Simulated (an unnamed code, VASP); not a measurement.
TlRuS3: VASP beside the unnamed code

```xyz
5
Lattice="4.7167 0.0000 0.0000 0.0000 4.7167 0.0000 0.0000 0.0000 4.7167" Properties=species:S:1:pos:R:3 pbc="T T T"
Tl    2.3583    2.3583    2.3583
Ru    0.0000    0.0000    0.0000
S     2.3583    0.0000    0.0000
S     0.0000    2.3583    0.0000
S     0.0000    0.0000    2.3583
```

Change from the starting cell: species swapped into the NaNiH3 type (Pm-3m, No. 221).

Alike in both runs: functional PBE; k mesh 8 × 8 × 8; occupations gaussian, width 0.1 eV; no spin polarisation.

The unnamed code relaxed the structure, and its values are those at the end. VASP's run is a single point on that final structure, the one shown.

```csv
,VASP,unnamed code
version,VASP 6.6.1,unnamed code
potentials or method,"VASP PAW PBE potentials, release 64 (Tl_d, Ru_pv, S)","scalar-relativistic, plane waves, PAW"
plane-wave cutoff (eV),520,420
valence electrons in the cell,45,47
```

The unnamed code gave:

* gap on the k mesh at the Fermi level (eV): none
* pressure (GPa): 0.0

Q: Estimate VASP's values.

A: gap on the k mesh at the Fermi level (eV): none; pressure (GPa): -0.1.

A gap of «none» marks a metal or a gap that the smearing closes. The two sets of potentials don't hold the same shells in valence.

Spin-orbit coupling is left out, which matters for the levels of Tl.

Run times:

|  | VASP | unnamed code |
| --- | --- | --- |
| wall time | not given | 10 s |
| run on | 1 core | 1 thread |
| processor | Intel Xeon 6975P-C (Granite Rapids) | Intel Xeon 6975P-C (Granite Rapids) |
| launch command | `mpirun -np 1 vasp_std > vasp.out` | `dft run input.yaml --threads 1 --pin off --max-ram 2048MiB --backend cpu --events-out ev --progress --plain --runs-dir out` |

Each time is that of a single run on a host shared with other jobs, which can slow it. The unnamed code's time covers its whole relaxation, of 3 steps. The unnamed code was a development build. These times show the scale of the cost.
